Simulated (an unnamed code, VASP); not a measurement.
**Zr2CO2: VASP beside the unnamed code**

POSCAR

```
Zr2CO2
1.0
    3.2341236235      0.0000000000      0.0000000000
   -1.6170618117      2.8008332169      0.0000000000
    0.0000000000      0.0000000000     25.9200000000
O Zr C
2 2 1
Direct
    0.0000000000      0.0000000000      0.5265353359
    0.3333333333      0.6666666667      0.7075373094
    0.3333333333      0.6666666667      0.5627264024
    0.0000000000      0.0000000000      0.6712512580
    0.6666666667      0.3333333333      0.6169938647
```

File INCAR.step1:

```
SYSTEM = Zr2CO2
ALGO     = Normal         ! electronic algorithm
DIPOL    = 0.5 0.5 0.617
EDIFF    = 1E-4           ! SCF threshold, eV
ENCUT    = 520            ! plane-wave cutoff, eV
GGA      = PE             ! functional
IDIPOL   = 3            
ISMEAR   = 0              ! smearing method
LASPH    = .TRUE.         ! aspherical terms in the spheres
LCHARG   = .FALSE.        ! write CHGCAR
LDIPOL   = .TRUE.       
LREAL    = .FALSE.        ! projectors in reciprocal space
LWAVE    = .TRUE.         ! write WAVECAR
NBANDS   = 28             ! bands
NELM     = 100            ! most SCF steps
PREC     = Accurate       ! precision mode
SIGMA    = 0.04           ! smearing width, eV
```

Contents of INCAR.step2:

```
SYSTEM = Zr2CO2
ALGO     = Normal         ! electronic algorithm
BPARAM   = 11.95        
CPARAM   = 0.0093       
DIPOL    = 0.5 0.5 0.617
EDIFF    = 1E-7           ! SCF threshold, eV
ENCUT    = 520            ! plane-wave cutoff, eV
IDIPOL   = 3            
ISIF     = 2              ! what is computed and relaxed
ISMEAR   = 0              ! smearing method
ISTART   = 1            
IVDW_NL  = 2            
LASPH    = .TRUE.         ! aspherical terms in the spheres
LCHARG   = .TRUE.         ! write CHGCAR
LDIPOL   = .TRUE.       
LELF     = .TRUE.         ! ELF
LMIXTAU  = .TRUE.       
LREAL    = .FALSE.        ! projectors in reciprocal space
LUSE_VDW = .TRUE.       
LVACPOTAV= .TRUE.       
LVHAR    = .TRUE.       
LWAVE    = .FALSE.        ! write WAVECAR
METAGGA  = R2SCAN         ! meta-GGA
NBANDS   = 28             ! bands
NELM     = 100            ! most SCF steps
PREC     = Accurate       ! precision mode
SIGMA    = 0.04           ! smearing width, eV
```

File KPOINTS:

```
k-points
0
G
  12 12 1
  0 0 0
```

Input for the unnamed code:

```yaml
crystal:
  lattice:
    - [3.2341236235, 0.0, 0.0]
    - [-1.6170618117, 2.8008332169, 0.0]
    - [0.0, 0.0, 25.92]
  atoms:
    - { symbol: O, position: [0.0, 0.0, 0.5265353359] }
    - { symbol: Zr, position: [0.3333333333, 0.6666666667, 0.5627264024] }
    - { symbol: C, position: [0.6666666667, 0.3333333333, 0.6169938647] }
    - { symbol: Zr, position: [0.0, 0.0, 0.671251258] }
    - { symbol: O, position: [0.3333333333, 0.6666666667, 0.7075373094] }
basis:
  ecutwfc: 500
kpoints:
  mp_grid: { grid: [12, 12, 1] }
hamiltonian:
  xc: r2scan
  dispersion: rvv10
  pseudopotentials: { kind: paw, paw: { folder: soft_1 } }
scf:
  occupations: { method: gaussian, width: 0.04 }
  n_extra_bands: 7
  max_iter: 160
output:
  forces: true
  eigenvalues: true
  write_density: true
  write_potential: true
  elf: true
  volumetric_format: npy
efield:
  axis: 3
  dipole_correction: true
```

Alike in both runs: task single point; functional r2SCAN; dispersion rVV10; k mesh 12 × 12 × 1; occupations gaussian, width 0.04 eV; no spin polarisation.

|  | VASP | unnamed code |
| --- | --- | --- |
| version | VASP 6.6.1 | unnamed code |
| potentials or method | VASP PAW PBE potentials, release 64 (O, Zr_sv, C) | scalar-relativistic, plane waves, PAW |
| plane-wave cutoff (eV) | 520 | 500 |
| valence electrons in the cell | 40 | 40 |

The unnamed code gave:

```
gap on the k mesh at the Fermi level (eV) : 1.07
least direct gap on the mesh (eV)         : 2.08
rms of the force components (eV/Å)        : 0.012
```

Task: Which values does VASP return?

Result: gap on the k mesh at the Fermi level (eV): 1.07; least direct gap on the mesh (eV): 2.08; rms of the force components (eV/Å): 0.026.

With one functional, cell and mesh, what is left measures potentials, basis and numerics. The unnamed code warned: «xc_potential_rough_in_thin_density».

Caveats: the PAW data sets were made with another functional, which shifts forces and pressure a little (VASP). r2SCAN opens gaps a little over a GGA but as a rule still falls short of measured ones.

Cost of the runs:

|  | VASP | unnamed code |
| --- | --- | --- |
| wall time | not given | 47 s |
| run on | 1 core | 2 threads |
| processor | AMD EPYC 7R13 (Zen 3) | Intel Xeon Platinum 8259CL (Skylake/Cascade Lake) |
| launch command | `mpirun -np 1 vasp_std > vasp.out` | `dft run input.yaml --threads 2 --pin off --max-ram 5120MiB --backend cpu --events-out ev --progress --plain --runs-dir out` |

Each run was timed once on a host shared with other jobs, which can slow it. A run may also have computed things that aren't shown. The unnamed code was a development build. These times show the scale of the cost.
